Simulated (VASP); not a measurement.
Computed with PBE GGA, VASP's PBE PAW potentials (set 64) (plane waves; VASP).

A VASP calculation is set up with these files.

File KPOINTS:
```
Automatic mesh
0
Gamma
4 4 4
0 0 0
```

INCAR:
```
LWAVE  =  .True.
SYSTEM  =  SiS2
ENCUT  =  400   # plane-wave cut-off (eV)
ISMEAR  =  0   # Gaussian
LCHARG  =  .False.
NELM  =  100   # most electronic steps
PREC  =  Accurate
GGA  =  PE
ALGO  =  Normal
LASPH  =  .True.
LREAL  =  .False.
EDIFF  =  1E-6
SIGMA  =  0.05
```

**POSCAR**
```
SiS2
1
   -2.8046424245     2.8046424245     4.3809503977
    2.8046424245    -2.8046424245     4.3809503977
    2.8046424245     2.8046424245    -4.3809503977
Si S
2 4
Direct
  0.7500000000   0.2500000000   0.5000000000
  0.0000000000   0.0000000000   0.0000000000
  0.0908649491   0.1250000000   0.4658649491
  0.8750000000   0.3408649491   0.9658649491
  0.6591350509   0.6250000000   0.5341350509
  0.3750000000   0.9091350509   0.0341350509
```

POTCAR, in this order: Si S (PBE.64 set). Program: vasp_std.

The resulting files:

OSZICAR:
```
       N       E                     dE             d eps       ncg     rms          rms(c)
DAV:   1     0.147226418661E+03    0.14723E+03   -0.11724E+04   520   0.109E+03
DAV:   2    -0.202129450165E+02   -0.16744E+03   -0.16114E+03   724   0.204E+02
DAV:   3    -0.315564897186E+02   -0.11344E+02   -0.11266E+02   624   0.615E+01
DAV:   4    -0.318482778578E+02   -0.29179E+00   -0.29093E+00   708   0.110E+01
DAV:   5    -0.318535405204E+02   -0.52627E-02   -0.52611E-02   608   0.155E+00    0.166E+01
DAV:   6    -0.312058879942E+02    0.64765E+00   -0.13072E+00   604   0.524E+00    0.109E+01
DAV:   7    -0.311381563158E+02    0.67732E-01   -0.55149E-01   616   0.361E+00    0.259E+00
DAV:   8    -0.311323807365E+02    0.57756E-02   -0.65437E-02   616   0.137E+00    0.708E-01
DAV:   9    -0.311328840834E+02   -0.50335E-03   -0.33648E-03   616   0.394E-01    0.265E-01
DAV:  10    -0.311328978736E+02   -0.13790E-04   -0.78638E-04   616   0.158E-01    0.161E-01
DAV:  11    -0.311329635144E+02   -0.65641E-04   -0.15139E-04   608   0.853E-02    0.254E-02
DAV:  12    -0.311329759361E+02   -0.12422E-04   -0.23909E-05   680   0.308E-02    0.247E-02
DAV:  13    -0.311329774601E+02   -0.15240E-05   -0.36959E-06   576   0.122E-02    0.716E-03
DAV:  14    -0.311329776255E+02   -0.16545E-06   -0.38274E-07   380   0.434E-03
   1 F= -.31132978E+02 E0= -.31132978E+02  d E =-.247990E-14
```

File OUTCAR:
```
------------------------ aborting loop because EDIFF is reached ----------------------------------------
  FORCE on cell =-STRESS in cart. coord.  units (eV):
  Direction    XX          YY          ZZ          XY          YZ          ZX
  --------------------------------------------------------------------------------------
  Total        0.0924253      0.0924253     -0.0021597      0.0000000      0.0000000      0.0000000
  in kB        1.0742819      1.0742819     -0.0251026      0.0000000      0.0000000      0.0000000
  external PRESSURE =       0.7078204 kB  Pullay stress =       0.0000000 kB
  volume of cell :      137.84
      direct lattice vectors                 reciprocal lattice vectors
    -2.804642424  2.804642424  4.380950398     0.000000000  0.178275846  0.114130486
     2.804642424 -2.804642424  4.380950398     0.178275846  0.000000000  0.114130486
     2.804642424  2.804642424 -4.380950398     0.178275846  0.178275846  0.000000000
 POSITION                                       TOTAL-FORCE (eV/Angst)
 -----------------------------------------------------------------------------------
     -0.00000      2.80464      2.19048         0.000000     -0.000000      0.000000
      0.00000      0.00000      0.00000        -0.000000     -0.000000     -0.000000
      1.40232      1.21085     -1.09524         0.000000     -0.007312      0.000000
      1.21085      4.20696      1.09524        -0.007312     -0.000000      0.000000
      1.40232      1.59379      3.28571        -0.000000      0.007312     -0.000000
      1.59379     -1.40232      5.47619         0.007312     -0.000000     -0.000000
 -----------------------------------------------------------------------------------
    total drift:                               -0.000001     -0.000001     -0.000000
  FREE ENERGIE OF THE ION-ELECTRON SYSTEM (eV)
  ---------------------------------------------------
  free  energy   TOTEN  =       -31.1329776255 eV

  energy  without entropy=      -31.1329776255  energy(sigma->0) =      -31.13297763
```
(Selected blocks of OUTCAR.)

The structure comes from a computed database's SiS2 entry (I-42d); how it stands against other phases isn't given here. It was relaxed first.
